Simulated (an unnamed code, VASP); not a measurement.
# Cross-check of HfS2 (1T HfS2 monolayer) between VASP and the unnamed code, part 2 of 2

Wanted: the spread between two codes on one cell, functional and k mesh. Of the first pair: The structure shown is the start of the unnamed-code relaxation below; VASP solves that cell, so the two are compared at the walk's first step.

VASP 6.6.1 and the unnamed code.

So far. Step 4 (Side by side): The forces differ by 26 meV/Å r.m.s., which is 2.4 % of the r.m.s. force of 1.084 eV/Å (both taken over all components). Where the cell holds vacuum, a pressure given here is an average over it and none of the material. Step 5 (unnamed code: relaxation, PBE): This is the run of step 2 again, met here at its other cell.

## 7. Comparison

What differs besides the data sets and the points named for the pairs above, as far as they apply: the data sets hold 38 valence electrons in the unnamed code (on its PAW soft_1 files) and 22 in VASP; the cutoff is 420 eV in the unnamed code and 500 eV in VASP; the unnamed code's pressure holds a Pulay correction, VASP's none. Total energies have different zeros and are not compared.

The two programs side by side:

| quantity | unnamed code | VASP | difference |
| --- | --- | --- | --- |
| pressure (GPa) | -0.05 | -0.27 | +0.22 |
| gap on the k mesh (eV) | 1.380 | 1.393 | -0.013 |

Forces (eV/Å; atoms numbered as in POSCAR):

| atom | unnamed code x, y, z | VASP x, y, z |
| --- | --- | --- |
| Hf1 | 0.000, 0.000, 0.000 | 0.000, 0.000, 0.000 |
| S2 | 0.000, 0.000, -0.024 | 0.000, 0.000, -0.091 |
| S3 | 0.000, 0.000, 0.024 | 0.000, 0.000, 0.091 |

The forces differ by 32 meV/Å r.m.s., where the r.m.s. force is 0.011 eV/Å in the unnamed code and 0.043 eV/Å in VASP: the atoms lie near their places of rest in the unnamed code, so a percentage would say little (all taken over all components). A gap on the mesh is an upper bound, since the band edges may lie between its points; neither run holds spin-orbit coupling, which can move the band edges of a compound of Hf. Where the cell holds vacuum, a pressure given here is an average over it and none of the material.

## 8. The unnamed code: relaxation, PBE

This run makes the geometry at which the two programs are then compared.

The structure compared here is the end of the unnamed-code relaxation.

File input.yaml:

```yaml
crystal:
  lattice:
    - [3.6605109154, 0.0, 0.0]
    - [-1.8302554577, 3.1700954436, 0.0]
    - [0.0, 0.0, 16.23]
  atoms:
    - { symbol: Hf, position: [0.0, 0.0, 0.5] }
    - { symbol: S, position: [0.3333333333, 0.6666666667, 0.5889313554] }
    - { symbol: S, position: [0.6666666667, 0.3333333333, 0.4110686446] }
kpoints:
  mp_grid: { grid: [8, 8, 1] }
scf:
  occupations: { method: fermi_dirac, width: 0.05 }
  max_iter: 100
  lower_state_search: "off"
hamiltonian:
  xc: pbe
  pseudopotentials: { kind: paw, paw: { folder: soft_1 } }
relax:
  adjacent_minimum: "off"
  f_tol: 0.01
  max_steps: 60
  cell: { fix: [c, alpha, beta] }
```

The run is started by

```bash
> dft run input.yaml --threads 4 --pin off --max-ram 10240MiB --backend cpu --events-out ev --progress --plain --runs-dir out
```

Numbers of over 12 decimals in the logs are rounded to 6 here.

Output:

```text
[...]
Crystal: 3 atoms, lattice volume = 188.336 Å³
Basis set: ecut = 420 eV, 3643 PW (Γ), exchange–correlation on 50×50×240 points (8 copies of the dense FFT grid, shifted against one another)
Bands: 23, of which v1, the nominal top of the filled ones, is band 19 counted from 1 (18 counted from 0)
Symmetry: 12 space group operations
[...]
k-points: 10 of 64
[...]
0.000000       0.000000      -0.017570
  P = ⅓ Tr σ = 0.0166 GPa (0.166 kbar)
--- Relaxed structure (2 steps of the walk, 2 accepted, 1 SCFs on fresh bases) ---
[...]
cell:  # Å, volume = 187.2188 Å³
    - [3.649641, 0.0, 0]
    - [-1.824820, 3.160682, 0]
    - [0, 0, 16.23]
  atoms:
    - { symbol: Hf, position: [0, 0.0, 0.500000] }
    - { symbol: S, position: [0.333333, 0.666667, 0.589211] }
    - { symbol: S, position: [0.666667, 0.333333, 0.410789] }
[key lines of the parts left out:]
SCF converged after 6 iterations
Free energy (F): -17531.047041 eV
Fermi energy:    -0.493421 eV
```

Elapsed: 1.9 s, on 4 threads of Arm Neoverse V2, shared host; peak memory 0.49 GiB.

## 9. VASP: single point, PBE, cell relaxed in part, pair 3

The same cell, functional, mesh and smearing now go to VASP, with its own data sets.

File INCAR:

```
SYSTEM = HfS2
PREC = Accurate
ENCUT = 500
EDIFF = 1E-06
NELM = 120
ISMEAR = -1
SIGMA = 0.05
LREAL = .FALSE.
ALGO = Normal
GGA = PE
NBANDS = 17
LASPH = .TRUE.
LORBIT = 11
LWAVE = .FALSE.
LCHARG = .FALSE.
ISIF = 2
GGA_COMPAT = .FALSE.
EFERMI = MIDGAP
```

File POSCAR:

```
HfS2
1.0
    3.6496406468      0.0000000000      0.0000000000
   -1.8248203234      3.1606815148      0.0000000000
    0.0000000000      0.0000000000     16.2300000000
Hf S
1 2
Direct
    0.0000000000      0.0000000000      0.5000000000
    0.3333333333      0.6666666667      0.5892112399
    0.6666666667      0.3333333333      0.4107887601
```

File KPOINTS:

```
Automatic mesh
0
Gamma
8 8 1
0 0 0
```

The projector-augmented-wave data sets are Hf_pv and S (PBE family, release 64).

The run is started by

```bash
> mpirun -np 1 vasp_std
```

Output:

```text
[... set-up lines as in an earlier step ...]
 entering main loop
       N       E                     dE             d eps       ncg     rms          rms(c)
DAV:   1     0.100301371556E+03    0.10030E+03   -0.99862E+03   412   0.965E+02
DAV:   2    -0.144356078255E+02   -0.11474E+03   -0.11137E+03   441   0.188E+02
DAV:   3    -0.246487835512E+02   -0.10213E+02   -0.10172E+02   453   0.543E+01
DAV:   4    -0.248202989708E+02   -0.17152E+00   -0.17123E+00   512   0.813E+00
[...]
DAV:  18    -0.229218602514E+02   -0.22580E-04   -0.97823E-07   396   0.319E-03    0.140E-02
DAV:  19    -0.229218715257E+02   -0.11274E-04   -0.88949E-07   358   0.311E-03    0.326E-04
DAV:  20    -0.229218722336E+02   -0.70793E-06   -0.49334E-08   407   0.991E-04
   1 F= -.22921872E+02 E0= -.22921872E+02  d E =-.252908E-06
```

Hardware: 1 MPI rank of Intel Xeon Platinum 8488C (Sapphire Rapids), shared host.

OUTCAR, selected parts (step 9):

```text
  Total       -0.2300429     -0.2300429     -0.2362969     -0.0000000      0.0000000      0.0000000
  in kB       -1.9686569     -1.9686569     -2.0221775     -0.0000000      0.0000000      0.0000000
  external PRESSURE =      -1.9864971 kB  Pullay stress =       0.0000000 kB

 POSITION                                       TOTAL-FORCE (eV/Angst)
 -----------------------------------------------------------------------------------
      0.00000      0.00000      8.11500        -0.000000      0.000000      0.000000
     -0.00000      2.10712      9.56290        -0.000000      0.000000     -0.074037
      1.82482      1.05356      6.66710         0.000000     -0.000000      0.074037
 -----------------------------------------------------------------------------------
    total drift:                                0.000000     -0.000000      0.000000

  FREE ENERGIE OF THE ION-ELECTRON SYSTEM (eV)
  ---------------------------------------------------
  free  energy   TOTEN  =       -22.9218722336 eV

  energy  without entropy=      -22.9218719807  energy(sigma->0) =      -22.92187211

[... 3 further parts left out ...]
[key lines of the parts left out:]
E-fermi :  -2.3458
```

## 10. Comparison

What differs besides the data sets and the points named for the pairs above, as far as they apply: the data sets hold 38 valence electrons in the unnamed code (on its PAW soft_1 files) and 22 in VASP. Total energies have different zeros and are not compared.

The two programs side by side:

| quantity | unnamed code | VASP | difference |
| --- | --- | --- | --- |
| pressure (GPa) | 0.02 | -0.20 | +0.22 |
| gap on the k mesh (eV) | 1.297 | 1.311 | -0.014 |

Forces (eV/Å; atoms numbered as in POSCAR):

| atom | unnamed code x, y, z | VASP x, y, z |
| --- | --- | --- |
| Hf1 | 0.000, 0.000, 0.000 | 0.000, 0.000, 0.000 |
| S2 | 0.000, 0.000, -0.007 | 0.000, 0.000, -0.074 |
| S3 | 0.000, 0.000, 0.007 | 0.000, 0.000, 0.074 |

The forces differ by 32 meV/Å r.m.s., where the r.m.s. force is 0.003 eV/Å in the unnamed code and 0.035 eV/Å in VASP: the atoms lie near their places of rest in the unnamed code, so a percentage would say little (all taken over all components). A gap on the mesh is an upper bound, since the band edges may lie between its points; neither run holds spin-orbit coupling, which can move the band edges of a compound of Hf. Where the cell holds vacuum, a pressure given here is an average over it and none of the material.

## 11. Results

```json
{"r.m.s. force difference (single point, PBE, start cell, pair 1)": "2.4 % of the r.m.s. force", "r.m.s. force difference (single point, PBE, cell relaxed in part, pair 2)": "32 meV/Å", "r.m.s. force difference (single point, PBE, cell relaxed in part, pair 3)": "32 meV/Å"}
```

**Reading.** The r.m.s. force difference is 32 meV/Å (single point, PBE, cell relaxed in part, pair 2), beyond the 12 meV/Å picked in this series as the mark of a large difference. The data sets hold unlike numbers of valence electrons (38 in the unnamed code and 22 in VASP), so part of the differences may come from the potentials. What causes the difference of the single point, PBE, cell relaxed in part, pair 2 pair stays open here. What causes the difference of the single point, PBE, cell relaxed in part, pair 3 pair stays open here. 1 further pair of this series is not shown here. How closely two codes agree says nothing of how well the functional describes the real material.

[Lines on the potential files, build, host, timing and source positions are cut from VASP's logs without a mark.]

[Logs are printed without paths, hosts, clocks, repeated set-up lines and the standing remarks that a program may print on its own settings, such as how far it seeks lower states.]

[Hosts, paths, dates, database ids (printed as entryN), source tags and the programs' standing remarks are cut or masked in the printed files.]

[VASP runs that did not converge can be left out without a line of their own.]
